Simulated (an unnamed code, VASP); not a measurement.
# Al13B5N18 (random alloy of the wurtzite AlN-BN line, x = 0.2778) in two plane-wave programs, part 2 of 2

Aim: how closely do two programs agree when they are given the same cell, functional and k mesh? Of the first pair: The structure shown is the start of the unnamed-code relaxation below; VASP solves that cell, so the two are compared at the walk's first step.

VASP 6.6.1 and the unnamed code.

So far: The structure; the unnamed code: relaxation, PBE.

## 3. VASP: single point, PBE, start cell, pair 1

Level of this step: PBE; plane waves and PAW (B, N, Al) (VASP).

The same cell, functional, mesh and smearing now go to VASP, with its own data sets.

Lines of VASP's logs that name or quote its potential files are left out.

File INCAR:

```
SYSTEM = Al13B5N18
PREC = Accurate
ENCUT = 520
EDIFF = 1E-06
NELM = 120
ISMEAR = -1
SIGMA = 0.025
LREAL = Auto
ALGO = Normal
GGA = PE
NBANDS = 200
LORBIT = 11
LWAVE = .FALSE.
LCHARG = .FALSE.
ISIF = 2
LASPH = .TRUE.
GGA_COMPAT = .FALSE.
EFERMI = MIDGAP
KPAR = 8
```

File POSCAR:

```
Al13B5N18
1.0
    8.9146200000      0.0000000000      0.0000000000
   -4.4573100000      7.7202900000      0.0000000000
    0.0000000000      0.0000000000      9.6007600000
B N Al
10 36 26
Direct
    0.0028461227      0.9984210438      0.9989000871
    0.1114035008      0.8904069666      0.2517509031
    0.9999300975      0.6699100681      0.5010749149
    0.1156208927      0.8928291554      0.7545548477
    0.3348324019      0.0022667542      0.0006561981
    0.4459455639      0.2242014225      0.2495427445
    0.3326190342      0.3334460234      0.9987126019
    0.3322759880      0.6646641512      0.0026456239
    0.4485253579      0.8897593225      0.2475012395
    0.6691335258      0.3284203055      0.9986501069
    0.1098184715      0.2244604801      0.0547560818
    0.0013367207      0.0037951942      0.3052570838
    0.1084217607      0.2217792337      0.5577266800
    0.0037410497      0.0023444715      0.8106024940
    0.1086635785      0.5548625764      0.0606618643
    0.9972288430      0.3315937614      0.3095275791
    0.1125298146      0.5550568696      0.5577058483
    0.9988204034      0.3338346098      0.8139251476
    0.1088373440      0.8859252696      0.0588286761
    0.0024626949      0.6674101621      0.3114024306
    0.1110832740      0.8901479090      0.5594036305
    0.9950034524      0.6629284651      0.8085089097
    0.4395117179      0.2214295059      0.0612763990
    0.3331197735      0.0004792566      0.3104129256
    0.4454531053      0.2225434537      0.5619138485
    0.3324547177      0.0011009949      0.8097171474
    0.4454274047      0.5543962727      0.0621096663
    0.3346634473      0.3352464739      0.3075694008
    0.4462522707      0.5577510689      0.5577683433
    0.3311574757      0.3362438458      0.8104150088
    0.4464514688      0.8840859605      0.0621304980
    0.3350434044      0.6662055441      0.3082985097
    0.4437170986      0.8902385791      0.5571746403
    0.3342384740      0.6689256492      0.8111232861
    0.7794676157      0.2228154642      0.0609847554
    0.6721408967      0.0011398536      0.3093505098
    0.7745877088      0.2208854849      0.5574766998
    0.6675474144      0.0025646705      0.8099983751
    0.7830873458      0.5621161899      0.0590369929
    0.6669002577      0.3351039922      0.3088922127
    0.7805362759      0.5552641157      0.5582683038
    0.6680090908      0.3363345159      0.8103316821
    0.7749060623      0.8904458252      0.0604327157
    0.6677838246      0.6652081722      0.3136314208
    0.7743271434      0.8859900341      0.5636324624
    0.6637461622      0.6634595333      0.8113836821
    0.1140403141      0.2202507937      0.2506572396
    0.9987717006      0.9990039234      0.5023560635
    0.1119572996      0.2237351188      0.7477116395
    0.0011377920      0.3315549027      0.9997437703
    0.1090448499      0.5545258015      0.2485740712
    0.9977953323      0.3339382329      0.5034601427
    0.1116286093      0.5599401059      0.7501072832
    0.0010729005      0.6682650522      0.0006249505
    0.3339329820      0.0003108692      0.4985959445
    0.4473704972      0.2226988883      0.7492219366
    0.4461238877      0.5570904720      0.2477199722
    0.3327855618      0.3334201176      0.4971377266
    0.4435329710      0.5521554242      0.7499197980
    0.3312823440      0.6680837119      0.5016477862
    0.4462988322      0.8890080554      0.7496073228
    0.6680280910      0.0003626807      0.0001562376
    0.7739292127      0.2159115785      0.2521571209
    0.6662123717      0.9996904261      0.5000437465
    0.7779574924      0.2214554116      0.7510342931
    0.7775829357      0.5549661995      0.2527716556
    0.6642223656      0.3341454790      0.5010540832
    0.7793471265      0.5561837703      0.7505759961
    0.6723811593      0.6695344346      0.0013748912
    0.7809501428      0.8915856788      0.2491573584
    0.6614012007      0.6621124336      0.4965648553
    0.7753032842      0.8854071544      0.7523154417
```

File KPOINTS:

```
Automatic mesh
0
Gamma
2 2 2
0 0 0
```

The projector-augmented-wave data sets are B, N and Al (PBE family, release 64).

Started as:

```bash
mpirun -np 8 vasp_std
```

Numbers of over 12 decimals in the logs are rounded to 6 here.

The program printed:

```text
[banner, memory and clock lines left out]
running    8 mpi-ranks, on    1 nodes
[...]
|                                                                             |
|           W    W    AA    RRRRR   N    N  II  N    N   GGGG   !!!           |
|           W    W   A  A   R    R  NN   N  II  NN   N  G    G  !!!           |
|           W    W  A    A  R    R  N N  N  II  N N  N  G       !!!           |
|           W WW W  AAAAAA  RRRRR   N  N N  II  N  N N  G  GGG   !            |
|           WW  WW  A    A  R   R   N   NN  II  N   NN  G    G                |
|           W    W  A    A  R    R  N    N  II  N    N   GGGG   !!!           |
|                                                                             |
|     For optimal performance we recommend to set                             |
|       NCORE = 2 up to number-of-cores-per-socket                            |
|     NCORE specifies how many cores store one orbital (NPAR=cpu/NCORE).      |
|     This setting can greatly improve the performance of VASP for DFT.       |
|     The default, NCORE=1 might be grossly inefficient on modern             |
|     multi-core architectures or massively parallel machines. Do your        |
|     Unfortunately you need to use the default for GW and RPA                |
|     calculations (for HF NCORE is supported but not extensively tested      |
|     yet).                                                                   |
|                                                                             |

 LDA part: xc-table for (Slater+PW92), standard interpolation
 POSCAR, INCAR and KPOINTS ok, starting setup
[...]
entering main loop
       N       E                     dE             d eps       ncg     rms          rms(c)
DAV:   1     0.121283803255E+04    0.12128E+04   -0.13912E+05  3200   0.133E+03
DAV:   2    -0.488474727341E+03   -0.17013E+04   -0.16233E+04  3960   0.279E+02
DAV:   3    -0.607734666439E+03   -0.11926E+03   -0.11829E+03  3952   0.768E+01
DAV:   4    -0.609634520421E+03   -0.18999E+01   -0.18923E+01  3904   0.101E+01
[...]
DAV:  15    -0.531277771476E+03   -0.27646E-05   -0.55346E-05  3880   0.195E-02    0.211E-02
DAV:  16    -0.531277774771E+03   -0.32951E-05   -0.90277E-06  3672   0.744E-03    0.110E-02
DAV:  17    -0.531277774448E+03    0.32321E-06   -0.45850E-06  3504   0.625E-03
   1 F= -.53127777E+03 E0= -.53127777E+03  d E =0.000000E+00
```

Hardware: 8 MPI ranks of Intel Xeon Platinum 8488C (Sapphire Rapids), shared host.

Parts of OUTCAR (step 3):

```text
 POSITION                                       TOTAL-FORCE (eV/Angst)
 -----------------------------------------------------------------------------------
     -4.42490      7.70810      9.59020         0.408032      0.613457     -0.456371
     -2.97570      6.87420      2.41700         0.178986      0.130497     -0.551426
      5.92800      5.17190      4.81070        -0.002437     -0.027064     -0.276001
     -2.94890      6.89290      7.24430        -0.370031     -0.293941     -0.206389
      2.97480      0.01750      0.00630        -0.811421     -0.166534     -0.103889
      2.97610      1.73090      2.39580        -0.145793     -0.052522     -0.455087
      1.47890      2.57430      9.58840        -0.363219     -0.073695     -0.440879
     -0.00050      5.13140      0.02540        -0.166578     -0.036459     -0.310149
      0.03250      6.86920      2.37620        -0.510338     -0.774016     -0.327224
      4.50120      2.53550      9.58780        -0.151739      0.454927     -0.221125
     -0.02150      1.73290      0.52570         4.746939     -2.769408     -0.803674
     -0.00500      0.02930      2.93070         3.786441     -2.987564      0.603435
     -0.02200      1.71220      5.35460         0.567299      0.201543      0.297604
      0.02290      0.01810      7.78240         2.974265     -2.600295      2.470418
[...]
-----------------------------------------------------------------------------------
    total drift:                               -0.002187      0.017310      0.005472

  FREE ENERGIE OF THE ION-ELECTRON SYSTEM (eV)
  ---------------------------------------------------
  free  energy   TOTEN  =      -531.2777744477 eV

  energy  without entropy=     -531.2777744477  energy(sigma->0) =     -531.27777445
```

The run ends at a pressure of 9.74 GPa, with forces up to 5.6 eV/Å.

## 4. Differences

Known differences besides the potentials themselves: the cutoff is 420 eV in the unnamed code and 520 eV in VASP (PREC = Accurate, projectors in real space). Total energies have different zeros and are not compared.

Forces on 8 of the 72 atoms, those with the largest forces and the largest differences (eV/Å; atoms numbered as in POSCAR):

```tsv
atom	unnamed code x, y, z	VASP x, y, z
N11	4.742, -2.767, -0.817	4.747, -2.769, -0.804
N12	3.790, -2.980, 0.591	3.786, -2.988, 0.603
N19	-0.024, 5.200, 1.715	-0.022, 5.197, 1.712
N20	-0.605, 4.156, 2.628	-0.608, 4.147, 2.624
N22	0.901, 4.740, -0.218	0.906, 4.742, -0.210
N27	-3.120, -1.688, -3.458	-3.110, -1.683, -3.458
N36	-3.837, -2.726, -0.646	-3.835, -2.730, -0.637
Al71	1.279, 1.192, 1.166	1.288, 1.196, 1.184
```

The forces differ by 5.0 meV/Å r.m.s., which is 0.3 % of the r.m.s. force of 1.571 eV/Å (both taken over all components).

## 5. The unnamed code: relaxation, PBE

This run makes the geometry at which the two programs are then compared. The cell compared in this pair holds 675.87 Å³, against 660.76 Å³ for the pair before.

The structure compared here is the end of the unnamed-code relaxation.

This is the run of step 2 again, met here at its other cell.

## 6. VASP: single point, PBE, relaxed cell, pair 2

The same cell, functional, mesh and smearing now go to VASP, with its own data sets.

Changes to INCAR since step 3:

```diff
@@ -2,3 +2,3 @@
 PREC = Accurate
-ENCUT = 520
+ENCUT = 600
 EDIFF = 1E-06
```

File POSCAR:

```
Al13B5N18
1.0
    9.0087440000      0.0206460000     -0.0401370000
   -4.4864920000      7.8582390000      0.0377500000
   -0.0432260000      0.0219880000      9.5349240000
B N Al
10 36 26
Direct
    0.0078300000      0.9902900000      0.9986800000
    0.1186600000      0.9010100000      0.2476200000
    0.0068900000      0.6760200000      0.5003600000
    0.1101200000      0.8819500000      0.7618600000
    0.3182300000      0.9986500000      0.0149200000
    0.4250900000      0.2134600000      0.2333000000
    0.2961600000      0.2600300000      0.9928200000
    0.3199700000      0.6333800000      0.9882100000
    0.4302300000      0.9022700000      0.2342900000
    0.7232600000      0.3645900000      0.9840500000
    0.1125700000      0.1963700000      0.0422500000
    0.0170100000      0.9893500000      0.3072100000
    0.1124700000      0.2186400000      0.5607700000
    0.0122700000      0.9797600000      0.8241600000
    0.1403700000      0.5652800000      0.0519400000
    0.0018700000      0.3345700000      0.2976700000
    0.1006500000      0.5705100000      0.5471700000
    0.0047200000      0.3343200000      0.8022700000
    0.1149000000      0.9040100000      0.0742400000
    0.0151500000      0.6967700000      0.3191600000
    0.1035200000      0.8681600000      0.5804300000
    0.0161400000      0.6919300000      0.8091600000
    0.4000200000      0.1980000000      0.0668600000
    0.3260400000      0.0041100000      0.2976400000
    0.4451600000      0.2204900000      0.5769300000
    0.3057900000      0.9833900000      0.8359800000
    0.4450400000      0.5943600000      0.0490800000
    0.3449800000      0.3262000000      0.2974700000
    0.4380700000      0.5512400000      0.5633900000
    0.3295700000      0.3193900000      0.8416500000
    0.4261300000      0.9193500000      0.0739800000
    0.3503600000      0.7045300000      0.3027100000
    0.4421000000      0.8911200000      0.5710900000
    0.3278900000      0.6585600000      0.8287500000
    0.7785700000      0.2467800000      0.0472800000
    0.6439800000      0.9927700000      0.2895100000
    0.7750500000      0.2212500000      0.5539400000
    0.6631400000      0.9980500000      0.8166500000
    0.7813500000      0.5366700000      0.0514800000
    0.6299700000      0.3178100000      0.2981600000
    0.8047800000      0.5666500000      0.5461300000
    0.6802600000      0.3431000000      0.8292000000
    0.8116400000      0.9054900000      0.0486200000
    0.6660000000      0.6679600000      0.3019300000
    0.7783000000      0.8921000000      0.5578800000
    0.6676700000      0.6622300000      0.8045800000
    0.1178500000      0.2129100000      0.2420700000
    0.0038500000      0.9904500000      0.5033200000
    0.1120100000      0.2090500000      0.7583800000
    0.0116800000      0.3344600000      0.9978900000
    0.1236200000      0.5749900000      0.2514500000
    0.0005400000      0.3365300000      0.4973800000
    0.1114400000      0.5627400000      0.7462400000
    0.0208700000      0.6825100000      0.0026200000
    0.3263500000      0.9966600000      0.5005500000
    0.4449600000      0.2119800000      0.7761200000
    0.4414900000      0.5645300000      0.2396000000
    0.3361400000      0.3293900000      0.4962600000
    0.4387000000      0.5438400000      0.7661500000
    0.3344700000      0.6772300000      0.4969000000
    0.4334400000      0.8841700000      0.7682000000
    0.6546800000      0.0030100000      0.0122000000
    0.7635400000      0.2248900000      0.2434900000
    0.6577700000      0.9970200000      0.4924800000
    0.7769500000      0.2185600000      0.7509300000
    0.7777700000      0.5523300000      0.2526500000
    0.6605900000      0.3323200000      0.4943000000
    0.7916900000      0.5649900000      0.7458100000
    0.6700600000      0.6678100000      0.9992600000
    0.7853700000      0.8921400000      0.2450500000
    0.6683500000      0.6676400000      0.4997000000
    0.7815500000      0.8886800000      0.7575000000
```

KPOINTS is that of step 3.

Started as:

```bash
mpirun -np 8 vasp_std
```

The program printed:

```text
[banner, memory and clock lines left out]
running    8 mpi-ranks, on    1 nodes
[...]
[... a notice as in an earlier step ...]

 LDA part: xc-table for (Slater+PW92), standard interpolation
 POSCAR, INCAR and KPOINTS ok, starting setup
[...]
entering main loop
       N       E                     dE             d eps       ncg     rms          rms(c)
DAV:   1     0.132937842329E+04    0.13294E+04   -0.14994E+05  3200   0.149E+03
DAV:   2    -0.479760629811E+03   -0.18091E+04   -0.17126E+04  3936   0.305E+02
DAV:   3    -0.616253918576E+03   -0.13649E+03   -0.13521E+03  3960   0.909E+01
DAV:   4    -0.618546454888E+03   -0.22925E+01   -0.22835E+01  3840   0.120E+01
[...]
DAV:  15    -0.546662007892E+03   -0.17898E-05   -0.49674E-05  4080   0.186E-02    0.119E-02
DAV:  16    -0.546662008867E+03   -0.97512E-06   -0.27536E-05  3824   0.132E-02    0.765E-03
DAV:  17    -0.546662008477E+03    0.39035E-06   -0.36556E-06  2768   0.481E-03
   1 F= -.54666201E+03 E0= -.54666201E+03  d E =0.000000E+00
```

OUTCAR, selected parts (step 6):

```text
 POSITION                                       TOTAL-FORCE (eV/Angst)
 -----------------------------------------------------------------------------------
     -4.41556      7.80406      9.55941         0.001937      0.000738     -0.004282
     -2.98410      7.08825      2.39029         0.004161     -0.003455     -0.004247
     -2.99252      5.32347      4.79614         0.001254      0.004690     -0.002656
     -2.99775      6.94960      7.29315         0.006457      0.007027     -0.006552
     -1.61423      7.85453      0.16719        -0.000755      0.005023     -0.019721
      2.86176      1.69133      2.21549         0.003448     -0.000702     -0.002202
      1.45849      2.07132      9.46439         0.004211      0.015531      0.006782
     -0.00184      5.00559      9.43357         0.002874     -0.002927      0.003022
     -0.18232      7.10429      2.25073         0.006977     -0.006940      0.021320
      4.83740      2.90161      9.36758        -0.007172     -0.000044      0.012937
      0.13128      1.54638      0.40575        -0.025232      0.000665      0.015299
     -4.29875      7.78165      2.96589        -0.013981      0.007960      0.010384
      0.00805      1.73278      5.35064         0.001366     -0.003481     -0.002816
     -4.32077      7.71756      7.89480        -0.011932      0.006955     -0.004520
[...]
-----------------------------------------------------------------------------------
    total drift:                               -0.011371      0.000558      0.004903

  FREE ENERGIE OF THE ION-ELECTRON SYSTEM (eV)
  ---------------------------------------------------
  free  energy   TOTEN  =      -546.6620084771 eV

  energy  without entropy=     -546.6620084771  energy(sigma->0) =     -546.66200848
```

The run ends at a pressure of -0.33 GPa, with forces up to 0.033 eV/Å.

## 7. Comparison

What differs besides the data sets and the points named for the pairs above, as far as they apply: the cutoff is 420 eV in the unnamed code and 600 eV in VASP (PREC = Accurate, projectors in real space). Total energies have different zeros and are not compared.

Compared:

```tsv
quantity	unnamed code	VASP	difference
pressure (GPa)	0.00	-0.33	+0.34
gap on the k mesh (eV)	3.421	3.424	-0.004
```

The largest component of a force difference here is 30 meV/Å. A gap on the mesh is an upper bound, since the band edges may lie between its points.

## 8. What came out

```yaml
r_m_s_force_difference_single_point_pbe_start_cell_pair_1: 0.32 % of the r.m.s. force
difference_in_gap_on_the_k_mesh_single_point_pbe_relaxed_cell_pair_2: -0.0036 eV
r_m_s_force_difference_single_point_pbe_relaxed_cell_pair_2: 8.1 meV/Å
```

**Reading.** The r.m.s. force difference is 8.1 meV/Å (single point, PBE, relaxed cell, pair 2), within the 12 meV/Å picked in this series as the mark of a large difference. How closely two codes agree says nothing of how well the functional describes the real material.

[Lines on the potential files, build, host, timing and source positions are cut from VASP's logs without a mark.]

[Logs are printed without paths, hosts, clocks, repeated set-up lines and the standing remarks that a program may print on its own settings, such as how far it seeks lower states.]

[Hosts, paths, dates, database ids (printed as entryN), source tags and the programs' standing remarks are cut or masked in the printed files.]

[VASP runs that did not converge can be left out without a line of their own.]
